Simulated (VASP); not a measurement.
Consider the following.

```
SnTe
1.0
    0.00000     2.82761     2.82761
    2.82761     0.00000     2.82761
    2.82761     2.82761     0.00000
Sn Te
1 1
Direct
  0.00000   0.00000   0.00000
  0.50000   0.50000   0.50000
```

Calculation: PBEsol GGA, VASP's PBE PAW potentials (set 64) (plane waves; VASP). Run with 500 eV cut-off, 11×11×11 Γ-centred mesh, first-order Methfessel-Paxton smearing of 0.10 eV, potentials Sn_d Te.

Energy and stress use the plane-wave basis of the starting cell.

The ions, cell shape and volume at an external pressure of 45.0 GPa are relaxed. Give the cell that the relaxation ends in.

```
SnTe
1.0
    0.00000     2.75326     2.75326
    2.75326     0.00000     2.75326
    2.75326     2.75326     0.00000
Sn Te
1 1
Direct
  0.00000   0.00000   0.00000
  0.50000   0.50000   0.50000
```
Space group Fm-3m (225), at a tolerance of 0.03 Å.

How do energy and volume change from the first to the last step?

The energy (σ→0) changes by +402.6 meV/atom and the volume by -7.7 %, in 5 ionic steps.

| step | E(σ→0) (eV) | max force (eV/Å) | pressure (GPa) | volume (Å³) |
|---|---|---|---|---|
| 1 | -7.1300 | 0.000 | 29.99 | 45.22 |
| 2 | -1.8521 | 0.000 | 129.42 | 32.73 |
| 3 | -6.4112 | 0.000 | 43.40 | 42.06 |
| 4 | -6.3455 | 0.000 | 44.62 | 41.82 |
| 5 | -6.3247 | 0.000 | 45.04 | 41.74 |

The compound is SnTe in the rock salt structure, which distorts at low temperature and ambient pressure. This run relaxes it under an external pressure of 45 GPa, where the rock salt cell is hypothetical: compressed SnTe turns into an orthorhombic and then a CsCl-type phase. Symmetry was kept, so distortions that lower it aren't found.
